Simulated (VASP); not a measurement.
Method: PBE GGA, VASP's PBE PAW potentials (set 64) (plane waves; VASP).

VASP input:

INCAR:
```
! general
SYSTEM   =  C62N
PREC     =  Normal
ENCUT    =  400
LREAL    =  Auto
LASPH    =  .TRUE.
ISYM     =  0
NELECT   =  254.0

! electronic loop
EDIFF    =  1E-5
NELM     =  100
NELMIN   =  4
ALGO     =  Fast

! smearing
ISMEAR   =  0
SIGMA    =  0.05

! functional
GGA      =  PE

! spin
ISPIN    =  2
MAGMOM   =  63*0.0317
NUPDOWN  =  2

! ions
IBRION   =  2
NSW      =  70
ISIF     =  2
EDIFFG   =  -0.03

! output
LWAVE    =  .TRUE.
LCHARG   =  .FALSE.
LORBIT   =  10
```

**KPOINTS**
```
Automatic mesh
0
Gamma
1 1 1
0 0 0
```

**POSCAR**
```
C62N
1.0
  7.1465551589   0.0000000000   0.0000000000
  0.0000000000   7.1465551589   0.0000000000
  0.0000000000   0.0000000000   7.1465551589
C N
62 1
Cart
  3.5732775795   0.0000000000   0.0000000000
  4.4889799851   0.9412013144   0.8971785346
  5.3600307141   1.7437666053  -0.0231977180
  6.2532214709   2.6979103311   0.9237494267
  5.3479887686  -0.0434796416   1.7654135209
  6.2942641372   0.8646045362   2.6751628461
  0.0000000000   0.0000000000   0.0000000000
  0.8933193949   0.8933193949   0.8933193949
  1.7866387897   1.7866387897   0.0000000000
  2.7050425932   2.6968883738   0.8900891519
  3.5437122808   3.5723556738  -0.0127851872
  4.4643315163   4.4531614506   0.9271726267
  5.3599163692   5.3599163692   0.0000000000
  6.2532357640   6.2532357640   0.8933193949
  1.7866387897   0.0000000000   1.7866387897
  2.7019266951   0.8846005976   2.7206721093
  3.5412681589   1.8107941462   1.7788633377
  5.3525482708   3.5867416894   1.7889328339
  6.2447099237   4.4166497003   2.6391156219
  3.5942527188   0.0024369753   3.5929306061
  4.5122205824   0.9116431623   4.4218309528
  5.3407707479   1.7959150183   3.5467424201
  6.2998170106   2.7245383957   4.5015007497
  5.3599163692   0.0000000000   5.3599163692
  6.2532357640   0.8933193949   6.2532357640
  0.0000000000   3.5732775795   0.0000000000
  0.8933193949   4.4665969743   0.8933193949
  1.7866387897   5.3599163692   0.0000000000
  2.6799581846   6.2532357640   0.8933193949
  0.0000000000   1.7866387897   1.7866387897
  0.8933193949   2.6799581846   2.6799581846
  1.8242725492   3.5508945687   1.7842089610
  2.7096878540   4.4883582348   2.6446113228
  3.5891786647   5.3167654691   1.7723242397
  4.4665969743   6.2532357640   2.6799581846
  0.0000000000   0.0000000000   3.5732775795
  0.8933193949   0.8933193949   4.4665969743
  1.7421086045   1.7907909383   3.5840760243
  2.7128609245   2.7242168007   4.4293491288
  4.4389540990   4.4740937107   4.4334941308
  5.3881881414   5.3956777312   3.5265605484
  6.2532357640   6.2532357640   4.4665969743
  1.7866387897   0.0000000000   5.3599163692
  2.6799581846   0.8933193949   6.2532357640
  3.5952389435   1.8212352632   5.3266848877
  4.4665969743   2.6799581846   6.2532357640
  5.3263275599   3.5267463588   5.3380336173
  6.2532357640   4.4665969743   6.2532357640
  0.0000000000   5.3599163692   1.7866387897
  0.8933193949   6.2532357640   2.6799581846
  0.0000000000   3.5732775795   3.5732775795
  0.8933193949   4.4665969743   4.4665969743
  1.7866387897   5.3599163692   3.5732775795
  2.6799581846   6.2532357640   4.4665969743
  0.0000000000   1.7866387897   5.3599163692
  0.8933193949   2.6799581846   6.2532357640
  1.7866387897   3.5732775795   5.3599163692
  2.6799581846   4.4665969743   6.2532357640
  3.5732775795   5.3599163692   5.3599163692
  4.4665969743   6.2532357640   6.2532357640
  0.0000000000   5.3599163692   5.3599163692
  0.8933193949   6.2532357640   6.2532357640
  3.5462707475   3.5892215440   3.5364585273
```

POTCAR, in this order: C N (PBE.64 set). Program: vasp_gam.

The cell is charged, with a uniform compensating background. The supercell is sampled at Γ alone, which is coarse: total energies, pressure and levels can be off, energies of defects by several tenths of an eV.

Q: What does the run give for the energy per atom (σ→0)?

A: 
```yaml
energy per atom (σ→0): -8.736 eV/atom
```

OSZICAR:
```
...
RMM:   4    -0.550349299402E+03   -0.19838E-06   -0.10170E-05   385   0.834E-03
  11 F= -.55034930E+03 E0= -.55034930E+03  d E =-.183176E-02  mag=     2.0000
       N       E                     dE             d eps       ncg     rms          rms(c)
DAV:   1    -0.550349708160E+03   -0.40896E-03   -0.10574E-01   688   0.934E-01    0.613E-02
RMM:   2    -0.550349811892E+03   -0.10373E-03   -0.15038E-03   640   0.110E-01    0.366E-02
RMM:   3    -0.550349818763E+03   -0.68716E-05   -0.27080E-04   650   0.420E-02    0.154E-02
RMM:   4    -0.550349822534E+03   -0.37710E-05   -0.50217E-05   498   0.175E-02
  12 F= -.55034982E+03 E0= -.55034982E+03  d E =-.523132E-03  mag=     2.0000
```

The cell is a supercell with a defect, built from C (diamond): N_C-vac_C, charge -1.
